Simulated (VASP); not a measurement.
OSZICAR of a VASP run on Se:

**OSZICAR**
```
...
RMM:   3    -0.185227173366E+03   -0.17602E-03   -0.17203E-03   498   0.526E-02    0.131E-02
RMM:   4    -0.185227203281E+03   -0.29915E-04   -0.32528E-04   437   0.226E-02    0.103E-02
RMM:   5    -0.185227207208E+03   -0.39275E-05   -0.45704E-05   255   0.753E-03
    185 T=   331. E= -.18408822E+03 F= -.18522721E+03 E0= -.18522721E+03  EK= 0.22660E+01 SP= -.11E+01 SK= 0.84E-03
       N       E                     dE             d eps       ncg     rms          rms(c)
DAV:   1    -0.185287259672E+03   -0.60056E-01   -0.14545E-02   686   0.128E+00    0.342E-02
RMM:   2    -0.185288123044E+03   -0.86337E-03   -0.87315E-03   394   0.138E-01    0.797E-03
RMM:   3    -0.185288336633E+03   -0.21359E-03   -0.20320E-03   486   0.586E-02    0.124E-02
RMM:   4    -0.185288376350E+03   -0.39717E-04   -0.42196E-04   442   0.254E-02    0.101E-02
RMM:   5    -0.185288383567E+03   -0.72172E-05   -0.77580E-05   268   0.978E-03
    186 T=   338. E= -.18408842E+03 F= -.18528838E+03 E0= -.18528838E+03  EK= 0.23134E+01 SP= -.11E+01 SK= 0.23E-02
       N       E                     dE             d eps       ncg     rms          rms(c)
DAV:   1    -0.185342778507E+03   -0.54402E-01   -0.12486E-02   694   0.130E+00    0.193E-02
RMM:   2    -0.185343487852E+03   -0.70935E-03   -0.71576E-03   398   0.129E-01    0.120E-02
RMM:   3    -0.185343673757E+03   -0.18591E-03   -0.17940E-03   492   0.551E-02    0.179E-02
RMM:   4    -0.185343707510E+03   -0.33753E-04   -0.36308E-04   438   0.233E-02    0.164E-02
RMM:   5    -0.185343712196E+03   -0.46854E-05   -0.52651E-05   265   0.810E-03
    187 T=   343. E= -.18408858E+03 F= -.18534371E+03 E0= -.18534371E+03  EK= 0.23473E+01 SP= -.11E+01 SK= 0.48E-02
       N       E                     dE             d eps       ncg     rms          rms(c)
DAV:   1    -0.185389221151E+03   -0.45514E-01   -0.19548E-02   678   0.131E+00    0.213E-02
RMM:   2    -0.185390164110E+03   -0.94296E-03   -0.94988E-03   395   0.150E-01    0.157E-02
RMM:   3    -0.185390378706E+03   -0.21460E-03   -0.20421E-03   476   0.614E-02    0.209E-02
RMM:   4    -0.185390421233E+03   -0.42527E-04   -0.45300E-04   469   0.265E-02    0.183E-02
RMM:   5    -0.185390426461E+03   -0.52281E-05   -0.63150E-05   274   0.945E-03
    188 T=   345. E= -.18408866E+03 F= -.18539043E+03 E0= -.18539043E+03  EK= 0.23642E+01 SP= -.11E+01 SK= 0.87E-02
       N       E                     dE             d eps       ncg     rms          rms(c)
DAV:   1    -0.185425329478E+03   -0.34908E-01   -0.17638E-02   696   0.132E+00    0.683E-02
RMM:   2    -0.185426230254E+03   -0.90078E-03   -0.92924E-03   401   0.145E-01    0.218E-02
RMM:   3    -0.185426471526E+03   -0.24127E-03   -0.23559E-03   493   0.626E-02    0.801E-03
RMM:   4    -0.185426513409E+03   -0.41883E-04   -0.44830E-04   458   0.265E-02    0.495E-03
RMM:   5    -0.185426519778E+03   -0.63693E-05   -0.68369E-05   271   0.951E-03
    189 T=   345. E= -.18408865E+03 F= -.18542652E+03 E0= -.18542652E+03  EK= 0.23616E+01 SP= -.10E+01 SK= 0.14E-01
       N       E                     dE             d eps       ncg     rms          rms(c)
DAV:   1    -0.185449474762E+03   -0.22961E-01   -0.22309E-02   678   0.132E+00    0.265E-02
RMM:   2    -0.185450499019E+03   -0.10243E-02   -0.10364E-02   392   0.155E-01    0.157E-02
RMM:   3    -0.185450726640E+03   -0.22762E-03   -0.21787E-03   476   0.637E-02    0.220E-02
RMM:   4    -0.185450773104E+03   -0.46463E-04   -0.48859E-04   467   0.276E-02    0.215E-02
RMM:   5    -0.185450780123E+03   -0.70198E-05   -0.77027E-05   271   0.103E-02
    190 T=   341. E= -.18408853E+03 F= -.18545078E+03 E0= -.18545078E+03  EK= 0.23387E+01 SP= -.10E+01 SK= 0.20E-01
       N       E                     dE             d eps       ncg     rms          rms(c)
DAV:   1    -0.185461810155E+03   -0.11037E-01   -0.17062E-02   680   0.131E+00    0.261E-02
RMM:   2    -0.185462660392E+03   -0.85024E-03   -0.86409E-03   404   0.140E-01    0.204E-02
RMM:   3    -0.185462874393E+03   -0.21400E-03   -0.20574E-03   493   0.592E-02    0.212E-02
RMM:   4    -0.185462910011E+03   -0.35619E-04   -0.38741E-04   446   0.249E-02    0.145E-02
RMM:   5    -0.185462915218E+03   -0.52071E-05   -0.59518E-05   268   0.954E-03
    191 T=   335. E= -.18408832E+03 F= -.18546292E+03 E0= -.18546292E+03  EK= 0.22966E+01 SP= -.95E+00 SK= 0.26E-01
       N       E                     dE             d eps       ncg     rms          rms(c)
DAV:   1    -0.185462073807E+03    0.83620E-03   -0.21664E-02   654   0.130E+00    0.772E-02
RMM:   2    -0.185463224231E+03   -0.11504E-02   -0.11967E-02   393   0.162E-01    0.231E-02
RMM:   3    -0.185463481498E+03   -0.25727E-03   -0.24493E-03   466   0.678E-02    0.841E-03
RMM:   4    -0.185463536312E+03   -0.54813E-04   -0.58556E-04   489   0.303E-02    0.755E-03
RMM:   5    -0.185463543806E+03   -0.74948E-05   -0.82578E-05   274   0.104E-02
    192 T=   327. E= -.18408807E+03 F= -.18546354E+03 E0= -.18546354E+03  EK= 0.22375E+01 SP= -.89E+00 SK= 0.32E-01
       N       E                     dE             d eps       ncg     rms          rms(c)
DAV:   1    -0.185452789521E+03    0.10747E-01   -0.20802E-02   672   0.128E+00    0.200E-02
RMM:   2    -0.185453754186E+03   -0.96466E-03   -0.97458E-03   393   0.145E-01    0.170E-02
RMM:   3    -0.185453985235E+03   -0.23105E-03   -0.21952E-03   485   0.617E-02    0.232E-02
RMM:   4    -0.185454030332E+03   -0.45097E-04   -0.47535E-04   460   0.266E-02    0.227E-02
RMM:   5    -0.185454037043E+03   -0.67104E-05   -0.74364E-05   269   0.943E-03
    193 T=   316. E= -.18408780E+03 F= -.18545404E+03 E0= -.18545404E+03  EK= 0.21651E+01 SP= -.84E+00 SK= 0.36E-01
       N       E                     dE             d eps       ncg     rms          rms(c)
DAV:   1    -0.185434541650E+03    0.19489E-01   -0.28382E-02   670   0.125E+00    0.295E-02
RMM:   2    -0.185435862031E+03   -0.13204E-02   -0.13402E-02   390   0.167E-01    0.237E-02
RMM:   3    -0.185436159914E+03   -0.29788E-03   -0.28052E-03   473   0.704E-02    0.280E-02
RMM:   4    -0.185436220090E+03   -0.60176E-04   -0.63790E-04   475   0.313E-02    0.217E-02
RMM:   5    -0.185436230374E+03   -0.10283E-04   -0.11608E-04   275   0.123E-02    0.775E-03
RMM:   6    -0.185436232985E+03   -0.26116E-05   -0.22406E-05   239   0.592E-03
    194 T=   304. E= -.18408751E+03 F= -.18543623E+03 E0= -.18543623E+03  EK= 0.20839E+01 SP= -.77E+00 SK= 0.38E-01
       N       E                     dE             d eps       ncg     rms          rms(c)
DAV:   1    -0.185410748885E+03    0.25481E-01   -0.27123E-02   672   0.123E+00    0.908E-02
RMM:   2    -0.185411942416E+03   -0.11935E-02   -0.12423E-02   392   0.161E-01    0.287E-02
RMM:   3    -0.185412215622E+03   -0.27321E-03   -0.25737E-03   477   0.681E-02    0.900E-03
RMM:   4    -0.185412268374E+03   -0.52752E-04   -0.56381E-04   471   0.294E-02    0.726E-03
RMM:   5    -0.185412276863E+03   -0.84885E-05   -0.94393E-05   280   0.111E-02
    195 T=   292. E= -.18408728E+03 F= -.18541228E+03 E0= -.18541228E+03  EK= 0.19982E+01 SP= -.71E+00 SK= 0.38E-01
       N       E                     dE             d eps       ncg     rms          rms(c)
DAV:   1    -0.185382931939E+03    0.29336E-01   -0.19645E-02   664   0.120E+00    0.204E-02
RMM:   2    -0.185384029019E+03   -0.10971E-02   -0.11057E-02   400   0.148E-01    0.181E-02
RMM:   3    -0.185384280948E+03   -0.25193E-03   -0.24195E-03   484   0.640E-02    0.235E-02
RMM:   4    -0.185384330902E+03   -0.49954E-04   -0.52382E-04   466   0.284E-02    0.225E-02
RMM:   5    -0.185384339163E+03   -0.82611E-05   -0.95370E-05   274   0.106E-02
    196 T=   279. E= -.18408708E+03 F= -.18538434E+03 E0= -.18538434E+03  EK= 0.19124E+01 SP= -.65E+00 SK= 0.35E-01
       N       E                     dE             d eps       ncg     rms          rms(c)
DAV:   1    -0.185353633648E+03    0.30697E-01   -0.13429E-02   686   0.116E+00    0.331E-02
RMM:   2    -0.185354323908E+03   -0.69026E-03   -0.70779E-03   396   0.125E-01    0.184E-02
RMM:   3    -0.185354495143E+03   -0.17123E-03   -0.16880E-03   487   0.539E-02    0.150E-02
RMM:   4    -0.185354527496E+03   -0.32353E-04   -0.35498E-04   447   0.236E-02    0.874E-03
RMM:   5    -0.185354532258E+03   -0.47617E-05   -0.55843E-05   264   0.854E-03
    197 T=   267. E= -.18408692E+03 F= -.18535453E+03 E0= -.18535453E+03  EK= 0.18304E+01 SP= -.59E+00 SK= 0.30E-01
       N       E                     dE             d eps       ncg     rms          rms(c)
DAV:   1    -0.185323790474E+03    0.30737E-01   -0.11902E-02   686   0.114E+00    0.466E-02
RMM:   2    -0.185324477082E+03   -0.68661E-03   -0.70967E-03   395   0.123E-01    0.162E-02
RMM:   3    -0.185324630876E+03   -0.15379E-03   -0.15307E-03   474   0.523E-02    0.974E-03
RMM:   4    -0.185324663960E+03   -0.33084E-04   -0.35846E-04   443   0.232E-02    0.710E-03
RMM:   5    -0.185324668261E+03   -0.43012E-05   -0.51453E-05   257   0.822E-03
    198 T=   256. E= -.18408682E+03 F= -.18532467E+03 E0= -.18532467E+03  EK= 0.17553E+01 SP= -.54E+00 SK= 0.23E-01
       N       E                     dE             d eps       ncg     rms          rms(c)
DAV:   1    -0.185295160781E+03    0.29503E-01   -0.14334E-02   688   0.111E+00    0.283E-02
RMM:   2    -0.185295978328E+03   -0.81755E-03   -0.82720E-03   399   0.131E-01    0.967E-03
RMM:   3    -0.185296177513E+03   -0.19919E-03   -0.19029E-03   490   0.568E-02    0.145E-02
RMM:   4    -0.185296215612E+03   -0.38099E-04   -0.40541E-04   432   0.249E-02    0.122E-02
RMM:   5    -0.185296221553E+03   -0.59405E-05   -0.70613E-05   272   0.911E-03
    199 T=   247. E= -.18408675E+03 F= -.18529622E+03 E0= -.18529622E+03  EK= 0.16895E+01 SP= -.50E+00 SK= 0.16E-01
       N       E                     dE             d eps       ncg     rms          rms(c)
DAV:   1    -0.185269027007E+03    0.27189E-01   -0.18505E-02   664   0.109E+00    0.335E-02
RMM:   2    -0.185269984003E+03   -0.95700E-03   -0.96903E-03   397   0.144E-01    0.108E-02
RMM:   3    -0.185270200314E+03   -0.21631E-03   -0.19995E-03   482   0.607E-02    0.160E-02
RMM:   4    -0.185270240261E+03   -0.39947E-04   -0.41973E-04   433   0.264E-02    0.130E-02
RMM:   5    -0.185270247835E+03   -0.75743E-05   -0.85086E-05   275   0.105E-02
    200 T=   239. E= -.18408668E+03 F= -.18527025E+03 E0= -.18527025E+03  EK= 0.16347E+01 SP= -.46E+00 SK= 0.94E-02
```

### Question
Which electronic solver shows in the log?

### Answer
It is blocked Davidson (DAV) for the opening iteration of each ionic step and then RMM-DIIS (RMM). The INCAR had ALGO = Fast.

### Question
Can the final energy be trusted as converged?

### Answer
Only electronically: the last step met the SCF threshold. This is molecular dynamics at 300 K with 54 atoms and the Γ point alone, so the final energy is that of one snapshot, not of a relaxed structure, and convergence with k-points and cell size isn't shown. The run had EDIFF = 1E-5, NELM = 100 (PBE GGA, plane waves, VASP's PBE PAW potentials (set 64)).

The cell is a supercell, built from Se (trig). Its lattice is the typed one, not relaxed at this level.
